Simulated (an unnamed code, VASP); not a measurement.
# Cross-check of TiSe2 (1T-TiSe2 monolayer) between VASP and the unnamed code

Wanted: the spread between two codes on one cell, functional and k mesh. Of the first pair: The structure shown is the start of the unnamed-code relaxation below; VASP solves that cell, so the two are compared at the walk's first step.

Calculated with the unnamed code; plane waves, with VASP 6.6.1 beside it; PBE with D3(BJ).

## 1. Set-up

The cell holds 3 atoms: 2 Se and 1 Ti. Cell: a = 3.540 Å, b = 3.540 Å, c = 37.805 Å, α = 90.0°, β = 90.0°, γ = 120.0°. Vacuum lies along c.

## 2. The unnamed code: relaxation, PBE with D3(BJ)

The unnamed code runs on its default PAW (the set named soft_2) files.

The two programs are compared at the cell with which this relaxation starts, whose forces are those of its first step.

input.yaml reads:

```yaml
crystal:
  lattice:
    - [3.54, 0.0, 0.0]
    - [-1.77, 3.0657299294, 0.0]
    - [0.0, 0.0, 37.80493759]
  atoms:
    - { symbol: Se, position: [0.6666666667, 0.3333333333, 0.4549670254] }
    - { symbol: Ti, position: [0.0, 0.0, 0.5] }
    - { symbol: Se, position: [0.3333333333, 0.6666666667, 0.5450329746] }
  periodic: [true, true, false]
kpoints:
  mp_grid: { grid: [12, 12, 1] }
hamiltonian:
  xc: pbe
  dispersion: d3bj
scf:
  occupations: { method: fermi_dirac, width: 0.05 }
  convergence: { dr2_threshold: 1.0e-09 }
relax:
  f_tol: 0.004
  max_steps: 90
  cell: {}
output:
  write_potential: true
  write_density: true
  volumetric_format: npy
```

Run with:

```console
> dft run input.yaml --threads 2 --pin off --max-ram 3072MiB --backend cpu --events-out ev --progress --plain --runs-dir out
```

Numbers of over 12 decimals in the logs are rounded to 6 here.

What it wrote:

```text
Warning: relax.cell: scf.convergence.dr2_threshold = 1e-9 eV is looser than the 1.66952013859e-10 eV advised for a relaxation that steers and ends on the stress (1e-10 eV for each atom of the cell: 3, times the square of relax.cell.stress_2d_tol = 0.05 N/m over 13.4 Å (the atoms' height at the walk's start and 5 Å past either face), 3.730e-2 GPa, over a crystal's default 0.05). What an SCF threshold leaves in a stress goes as its square root, and in the free energy as the threshold itself, and one threshold admits the most on a small cell: [figures from the program's tests cut] Set scf.convergence.dr2_threshold to 1.66952013859e-10 eV or tighter. [rest of the remark cut]
Engine: dft, x86_64-unknown-linux-gnu
Pseudopotentials: kind: paw
Pseudopotential: Se, paw, valence charge 16, recommended cutoff 420 eV (normal), Se.paw
Pseudopotential: Ti, paw, valence charge 12, recommended cutoff 420 eV (normal), Ti.paw
Functional definition: PBE
  parameter kappa = 0.804
  parameter beta = 0.066725
  exchange = pbe_x(kappa = kappa, mu = beta*pi^2/3)
  correlation = pbe_c(beta = beta)
Crystal: 3 atoms, lattice volume = 410.285 Å³
Basis set: ecut = 420 eV, 7957 PW (Γ), exchange–correlation on 48×48×512 points (8 copies of the dense FFT grid, shifted against one another)
Bands: 27, of which v1, the nominal top of the filled ones, is band 22 counted from 1 (21 counted from 0)
Symmetry: 12 space group operations
Space group: P-3m1 (ITA 164), of the structure as read, at distance tolerance 7.4e-5 Å
k-points: 19 of 144
Non-local potential: Se, projectors of the file, l = 0: 2, l = 1: 2, l = 2: 3, l = 3: 1
Non-local potential: Ti, projectors of the file, l = 0: 3, l = 1: 2, l = 2: 3, l = 3: 1
PAW form: soft (Blöchl's): semilocal exchange-correlation on the pseudo side does not see the compensation charge
PAW one-centre angular grid: Se, 590 points (default); XC on 64 Gauss nodes
PAW one-centre angular grid: Ti, 590 points (default); XC on 64 Gauss nodes
Initial density: superposition of atomic densities (neutral atoms: chi_scale 0, normalization atom), corrected by the library's trained network
Initial wavefunctions: pseudopotential atomic-orbital guess
Functional: x = pbe(κ = 0.804, μ = 0.219515), c = pbe(β = 0.066725)
SCF iter   1: F=—  HF=-13441.835847 eV  |F-HF|=—  |Δ(HF+E_count)|=         —  Δρ=7.20e-4  dr2=2.49e-3  ethr=1.77e-3  ⟨swp⟩=10.6  Hψ=2825  notcnv=0
preconditioner: auto → LDOS  [insulator: Δε(μ)=0.126 eV  Ē_g=6.619 eV  σ=0.050 eV  W_gap=0.55  n_scr=22 (ndim 8)  ℏωp=7.3 eV  f_vac=0.808  D(μ)=0.80/eV (n_scr^D=6)  ε∞_Penn≈2.2  β→1.0]
SCF iter   2: F=—  HF=-13441.834563 eV  |F-HF|=—  |Δ(HF+E_count)|=   1.28e-3  Δρ=8.92e-4  dr2=9.10e-3  ethr=5.66e-6  ⟨swp⟩=3.9  Hψ=1415  notcnv=0
SCF iter   3: F=—  HF=-13441.833989 eV  |F-HF|=—  |Δ(HF+E_count)|=   5.73e-4  Δρ=5.65e-4  dr2=3.52e-3  ethr=5.66e-6  ⟨swp⟩=2.5  Hψ=773  notcnv=0
SCF iter   4: F=—  HF=-13441.833738 eV  |F-HF|=—  |Δ(HF+E_count)|=   2.51e-4  Δρ=1.61e-4  dr2=2.90e-4  ethr=5.66e-6  ⟨swp⟩=1.8  Hψ=574  notcnv=0
SCF iter   5: F=—  HF=-13441.833721 eV  |F-HF|=—  |Δ(HF+E_count)|=   1.69e-5  Δρ=2.88e-5  dr2=9.95e-6  ethr=6.58e-7  ⟨swp⟩=2.2  Hψ=670  notcnv=0
SCF iter   6: F=—  HF=-13441.833793 eV  |F-HF|=—  |Δ(HF+E_count)|=   7.13e-5  Δρ=5.49e-6  dr2=2.05e-7  ethr=2.26e-8  ⟨swp⟩=2.5  Hψ=754  notcnv=0
SCF iter   7: F=—  HF=-13441.833849 eV  |F-HF|=—  |Δ(HF+E_count)|=   5.65e-5  Δρ=1.36e-6  dr2=2.32e-8  ethr=4.65e-10  ⟨swp⟩=3.3  Hψ=1038  notcnv=0
SCF iter   8: F=-13441.833849 eV  HF=-13441.833849 eV  |F-HF|=4.74e-9  |Δ(HF+E_count)|=   2.54e-9  Δρ=3.82e-7  dr2=8.04e-10  ethr=2.27e-12  ⟨swp⟩=10.3  Hψ=4094  notcnv=0
SCF 1 converged in 8 iterations: F = -13441.833849 eV  dr2 = 8.04e-10
  greatest PAW one-centre occupation: 1.000 electrons in one spin orbital (limit 2), on the Se atom at site 2 (counted from 0), in its partial waves of l = 2
relax step   1: F+E_penalty+E_count = -13441.83384906 eV  Δ(F+E_penalty+E_count) = +0.000e0 eV  max|allowed force component| = 1.490e0 eV/Å  Δτ_max = 0.0000 Å  P = -4.163 N/m  Ω = 410.285 Å³  fix = [c, alpha, beta]  reactions: c -0.000 N/m  (8 SCF iters, accepted)
[...]
relax step   4: F+E_penalty+E_count = -13442.09858374 eV  Δ(F+E_penalty+E_count) = -2.048e-3 eV  max|allowed force component| = 1.447e-2 eV/Å  Δτ_max = 0.0049 Å  P = -0.204 N/m  Ω = 398.612 Å³  energy of the carried Pulay correction = +1.257e-4 eV  fix = [c, alpha, beta]  reactions: c -0.000 N/m  (8 SCF iters, accepted)
[...]
relax step   5: F+E_penalty+E_count = -13442.09888861 eV  Δ(F+E_penalty+E_count) = -3.049e-4 eV  max|allowed force component| = 1.697e-4 eV/Å  Δτ_max = 0.0025 Å  P = +0.005 N/m  Ω = 396.677 Å³  energy of the carried Pulay correction = +1.469e-4 eV  fix = [c, alpha, beta]  reactions: c +0.000 N/m  (8 SCF iters, accepted)
[...]
relax step   6: F+E_penalty+E_count = -13442.09870155 eV  Δ(F+E_penalty+E_count) = +1.871e-4 eV  max|allowed force component| = 1.142e-4 eV/Å  Δτ_max = 0.0000 Å  P = +0.008 N/m  Ω = 396.677 Å³  fix = [c, alpha, beta]  reactions: c +0.000 N/m  stress off target by 7.80e-3 N/m on what of the cell is left free  SCF on the basis re-selected at this cell (its energy is not comparable with the rows above)  (5 SCF iters)
basis re-selected at this cell: Δ(F+E_penalty+E_count) = +1.871e-4 eV, ΔP = +0.003 N/m vs the last step (what re-selecting the basis moved, of the pressure what is left beyond the Pulay correction that the steps carried, after the strain that the cell walked since its last selection, with what the two solves' SCF thresholds leave and, on support functions, any second-order correction that the steps lacked; it is no m [...]
SCF converged after 5 iterations
Free energy (F): -13442.098702 eV
Harris-Foulkes:  -13442.098702 eV  (|F-HF|=2.00e-9)
Internal energy: -13442.090491 eV  (E = F + TS)
E sigma→0 (E₀):  -13442.094596 eV
Entropy (-TS):   -0.008211 eV (-2.737 meV/atom)
Fermi energy:    -5.291214 eV
--- Per-component energies (eV) ---
  E_band       = -1576.431247
  E_kinetic    = 509.665761
  E_local      = -136122.232219  (includes V_loc(G=0)·N_el)
  E_nonlocal   = -1185.176186
  E_hartree    = 67635.870395
  E_xc         = -306.956114
  E_vxc        = -319.661361  (∫ρ·V_xc dr)
  E_paw        = -4868.896547  (= ΣΔE_a)
  E_vpaw       = 269.232627  (= ΣTr[D̂ρ^β])
  E_aug_tail   = -0.001080  (compensation charges beyond the density's cutoff)
  E_ewald      = 60896.555931
  E_disp       = -0.920433  (pairwise vdW)
  E_smearing   = -0.008211  (= −TS)
  E_closure    = -0.000000  (closes the sum)
  Σ components = -13442.098702   (vs F -13442.098702, Δ=0.00e0)
--- Forces (eV/Å), atoms counted from 1 ---
  atom   1  Se    -0.00000000     0.00000000     0.00011423
  atom   2  Ti     0.00000000    -0.00000000     0.00000000
  atom   3  Se    -0.00000000    -0.00000000    -0.00011423
  max |Σ_I F_I| component: 4.63e-18 eV/Å
--- 2D stress c σ (N/m, compression-positive) ---
        0.007803       0.000000       0.000000
       -0.000000       0.007803       0.000000
        0.000000       0.000000       0.000000
  P = ½ c Tr σ = 0.0078 N/m
--- Band table (eV; the first three rows and the last of 19) ---
  k-point 0: bands = [... 18 lower, -7.3534, -6.8239, -4.7457, -4.7457, -4.6583, -4.6583, -4.4919, -1.6819, ... 1 higher]
  k-point 1: bands = [... 18 lower, -7.3341, -6.5321, -5.5870, -5.2466, -4.6446, -4.2010, -4.1367, -2.0806, ... 1 higher]
  k-point 2: bands = [... 18 lower, -7.2980, -6.8269, -6.2877, -5.7290, -4.7694, -3.8709, -3.8564, -2.6116, ... 1 higher]
  k-point 18: bands = [... 18 lower, -9.2802, -8.0343, -7.5934, -7.5934, -3.9894, -3.7667, -3.7667, -2.2670, ... 1 higher]
  the weakly bound empty levels are not read free of the cell's end (no_gap_told)
--- Relaxed structure (5 steps of the walk, 5 accepted, 1 SCFs on fresh bases) ---
  F+E_penalty+E_count = -13442.09870155 eV   max|allowed force component| = 1.142e-4 eV/Å   (the final SCF, on the basis selected at the relaxed cell)
  cell:  # Å, volume = 396.6769 Å³
    - [3.480798, 0, 0]
    - [-1.740399, 3.014460, 0]
    - [0, 0, 37.80493759]
  atoms:
    - { symbol: Se, position: [0.666667, 0.333333, 0.458565] }
    - { symbol: Ti, position: [0, 0, 0.500000] }
    - { symbol: Se, position: [0.333333, 0.666667, 0.541435] }
```

Elapsed: 2.1 min, on 2 threads of Intel Xeon at 2.50GHz (Skylake/Cascade Lake), shared host; peak memory 0.71 GiB.

## 3. VASP: single point, PBE with D3(BJ), start cell, pair 1

The same cell, functional, mesh and smearing now go to VASP, with its own data sets.

Lines of VASP's logs that name or quote its potential files are left out.

INCAR reads:

```
SYSTEM = TiSe2
PREC = Accurate
ENCUT = 400
EDIFF = 1E-06
NELM = 120
ISMEAR = -1
SIGMA = 0.05
LREAL = .FALSE.
ALGO = Normal
GGA = PE
IVDW = 12
NBANDS = 18
LASPH = .TRUE.
LORBIT = 11
LWAVE = .FALSE.
LCHARG = .FALSE.
ISIF = 2
LDIPOL = .TRUE.
IDIPOL = 3
DIPOL = 0.5 0.5 0.5
LVHAR = .TRUE.
GGA_COMPAT = .FALSE.
NELMDL = -8
```

POSCAR reads:

```
TiSe2
1.0
    3.5400000000      0.0000000000      0.0000000000
   -1.7700000000      3.0657300000      0.0000000000
    0.0000000000      0.0000000000     37.8049380000
Se Ti
2 1
Direct
    0.6666666667      0.3333333333      0.4549670204
    0.3333333333      0.6666666667      0.5450329796
    0.0000000000      0.0000000000      0.5000000000
```

KPOINTS reads:

```
Automatic mesh
0
Gamma
12 12 1
0 0 0
```

The projector-augmented-wave data sets are Se and Ti_sv (PBE family, release 64).

Run with:

```console
> mpirun -np 1 vasp_std
```

What it wrote:

```text
[banner, memory and clock lines left out]
running    1 mpi-ranks, on    1 nodes
 distrk:  each k-point on    1 cores,    1 groups
 distr:  one band on    1 cores,    1 groups

 POSCAR found type information on POSCAR SeTi
 POSCAR found :  2 types and       3 ions
 LDA part: xc-table for (Slater+PW92), standard interpolation
 POSCAR, INCAR and KPOINTS ok, starting setup
 FFT: planning ... GRIDC
 FFT: planning ... GRID_SOFT
 FFT: planning ... GRID
 WAVECAR not read
 entering main loop
       N       E                     dE             d eps       ncg     rms          rms(c)
DAV:   1     0.150467717943E+03    0.15047E+03   -0.92923E+03   868   0.784E+02
DAV:   2     0.120696345763E+01   -0.14926E+03   -0.14506E+03   982   0.212E+02
DAV:   3    -0.206262800560E+02   -0.21833E+02   -0.21776E+02  1236   0.753E+01
DAV:   4    -0.214331195005E+02   -0.80684E+00   -0.80484E+00   946   0.141E+01
DAV:   5    -0.214991589067E+02   -0.66039E-01   -0.66021E-01  1086   0.288E+00
DAV:   6    -0.214996337287E+02   -0.47482E-03   -0.47479E-03   976   0.335E-01
DAV:   7    -0.214996465862E+02   -0.12858E-04   -0.12857E-04  1046   0.464E-02
DAV:   8    -0.214996467154E+02   -0.12920E-06   -0.12937E-06   944   0.531E-03    0.118E+01
DAV:   9    -0.208638990558E+02    0.63575E+00   -0.48711E+01   784   0.441E+01    0.165E+01
DAV:  10    -0.187542199512E+02    0.21097E+01   -0.52763E+01   886   0.424E+01    0.627E+00
DAV:  11    -0.179922853327E+02    0.76193E+00   -0.39532E+00   738   0.143E+01    0.120E+00
DAV:  12    -0.180080161037E+02   -0.15731E-01   -0.23802E-01   934   0.315E+00    0.143E+00
DAV:  13    -0.179837888979E+02    0.24227E-01   -0.17523E-01   852   0.275E+00    0.327E-01
DAV:  14    -0.179858953523E+02   -0.21065E-02   -0.40281E-02   774   0.145E+00    0.487E-01
[...]
DAV:  21    -0.179820320294E+02   -0.85363E-04   -0.11592E-05   818   0.247E-02    0.265E-03
DAV:  22    -0.179820631744E+02   -0.31145E-04   -0.12240E-06   728   0.505E-03    0.232E-03
DAV:  23    -0.179820902271E+02   -0.27053E-04   -0.11416E-06   718   0.470E-03    0.135E-03
DAV:  24    -0.179821047309E+02   -0.14504E-04   -0.57147E-07   606   0.319E-03    0.654E-04
DAV:  25    -0.179821112383E+02   -0.65074E-05   -0.18542E-07   602   0.137E-03    0.497E-04
DAV:  26    -0.179821137711E+02   -0.25329E-05   -0.60287E-08   528   0.106E-03    0.149E-04
DAV:  27    -0.179821147754E+02   -0.10042E-05   -0.27499E-08   506   0.629E-04    0.140E-04
DAV:  28    -0.179821150833E+02   -0.30792E-06   -0.51341E-09   444   0.308E-04
   1 F= -.18845514E+02 E0= -.18841981E+02  d E =-.706684E-02
```

(Part 1 of 2 ends here.)

[Lines on the potential files, build, host, timing and source positions are cut from VASP's logs without a mark.]

[Logs are printed without paths, hosts, clocks, repeated set-up lines and the standing remarks that a program may print on its own settings, such as how far it seeks lower states.]

[Hosts, paths, dates, database ids (printed as entryN), source tags and the programs' standing remarks are cut or masked in the printed files.]

[VASP runs that did not converge can be left out without a line of their own.]
